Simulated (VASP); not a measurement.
Here is a VASP 6.6.1 calculation.

POSCAR

```
CuSb
1.0
    2.9136990000      2.1353350000      0.0000000000
    2.9136990000     -2.1353350000      0.0000000000
    1.0536410000      0.0000000000     -6.3098710000
Cu Sb
2 2
Direct
    0.5000000000      0.0000000000      0.0000000000
    0.0000000000      0.5000000000      0.5000000000
    0.9160000000      0.0840000000      0.2500000000
    0.0840000000      0.9160000000      0.7500000000
```

Contents of INCAR.step1:

```
PREC = Accurate ; ENCUT = 520
ISMEAR = -1 ; SIGMA = 0.1131
LREAL = False ; LASPH = True
NELM = 100 ; NBANDS = 24
GGA = PE ; ALGO = Normal
EDIFF = 1E-4 ; LWAVE = True
LCHARG = False
```

Contents of INCAR.step2:

```
PREC = Accurate ; ENCUT = 520
EDIFF = 1E-7 ; ISMEAR = -1
SIGMA = 0.1131 ; LREAL = False
LASPH = True ; NELM = 100
ALGO = Normal ; ISIF = 2
LWAVE = False ; LCHARG = True
METAGGA = R2SCAN ; LMIXTAU = True
LELF = True ; LVHAR = True
NBANDS = 24 ; ISTART = 1
```

File KPOINTS:

```
Automatic mesh
0
Gamma
  5 5 3
```

Potentials or basis: VASP PAW PBE potentials, release 64 (Cu, Sb).

Command:

```bash
$ cat potpaw_PBE.64/Cu/POTCAR potpaw_PBE.64/Sb/POTCAR > POTCAR
$ cp INCAR.step1 INCAR
$ mpirun -np 1 vasp_std > vasp.out
$ cp INCAR.step2 INCAR
$ mpirun -np 1 vasp_std > vasp.out
```

Q: Predict the pressure.

A: 15.9 GPa.

Q: What does it give for the largest force?

A: 0.616 eV/Å.

Q: Predict the band gap on the k mesh.

A: None (metal or under the smearing width).

Forces in eV/Å, atoms in the order of the input:
```
Cu   0.000  0.000  0.000
Cu   0.000  0.000  0.000
Sb   0.000 -0.616  0.000
Sb   0.000  0.616  0.000
```

Caveat: the k mesh is coarse (spacing up to 0.37 Å⁻¹), so the values aren't converged; so large a pressure means that the cell lies far from this level's equilibrium, or that cutoff or potentials fall short; the potentials were made for another functional, which shifts forces and pressure. Spin-orbit coupling is left out, which matters for the levels of Sb.

Time and hardware: the r2SCAN single point behind this (4 atoms in its input) needed 3.3 min of wall time on one MPI rank of AMD EPYC 7R13 (Zen 3). The host was shared with other jobs, which can slow a run.
